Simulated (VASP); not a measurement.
Here is the system:

```
CELL_PARAMETERS angstrom
      3.76095     0.00000     0.00000
     -1.88048     3.25708     0.00000
      0.00000     0.00000    23.15930
ATOMIC_POSITIONS crystal
  La 0.32580 0.66800 0.30142
  La 0.66717 0.33553 0.43401
  La 0.32556 0.66391 0.56612
  La 0.68147 0.33257 0.69845
```

All values below come from LDA (Ceperley-Alder, Perdew-Zunger), VASP's LDA PAW potentials (set 64) (plane waves; VASP 6.6.1). Settings: EDIFF = 1E-03, 210 eV cut-off, 8×8×1 Γ-centred mesh, first-order Methfessel-Paxton smearing of 0.050 eV, potentials La.

At this cut-off the stress carries a Pulay error, which pulls relaxed volumes low. The cell holds a wide vacuum, so values per volume refer to the whole cell.

Question: The ions are relaxed. Predict the relaxed structure.

Answer: 
```
CELL_PARAMETERS angstrom
      3.76095     0.00000     0.00000
     -1.88048     3.25708     0.00000
      0.00000     0.00000    23.15930
ATOMIC_POSITIONS crystal
  La 0.33055 0.66796 0.31773
  La 0.66462 0.33716 0.43454
  La 0.33484 0.66263 0.56530
  La 0.66999 0.33225 0.68243
```

Question: How much energy does the relaxation gain?

Answer: The energy (σ→0) changes by -53.8 meV/atom, in 47 ionic steps. The first 25 are listed; the run ends at a maximum force of 0.009 eV/Å. From step 15 on the energy is nearly flat, and the jumps in the force are largely noise from the loose EDIFF.

```tsv
step	E(σ→0) (eV)	max force (eV/Å)	pressure (GPa)	volume (Å³)
1	-20.5722	0.455	-2.05	283.70
2	-20.6012	0.437	-2.29	283.70
3	-20.6697	0.422	-2.13	283.70
4	-20.7282	0.330	-1.74	283.70
5	-20.7361	0.171	-1.91	283.70
6	-20.7357	0.182	-1.92	283.70
7	-20.7436	0.130	-1.83	283.70
8	-20.7629	0.150	-1.77	283.70
9	-20.7847	0.116	-1.54	283.70
10	-20.7864	0.116	-1.36	283.70
11	-20.7857	0.097	-1.47	283.70
12	-20.7866	0.156	-1.40	283.70
13	-20.7817	0.113	-1.65	283.70
14	-20.7857	0.115	-1.50	283.70
15	-20.7867	0.029	-1.45	283.70
16	-20.7869	0.124	-1.46	283.70
17	-20.7869	0.066	-1.48	283.70
18	-20.7870	0.098	-1.46	283.70
19	-20.7872	0.234	-1.47	283.70
20	-20.7871	0.066	-1.46	283.70
21	-20.7860	0.084	-1.51	283.70
22	-20.7868	0.052	-1.48	283.70
23	-20.7868	0.089	-1.48	283.70
24	-20.7869	0.092	-1.50	283.70
25	-20.7868	0.154	-1.48	283.70
```

The cell is a sheet with vacuum, built from a generated structure.
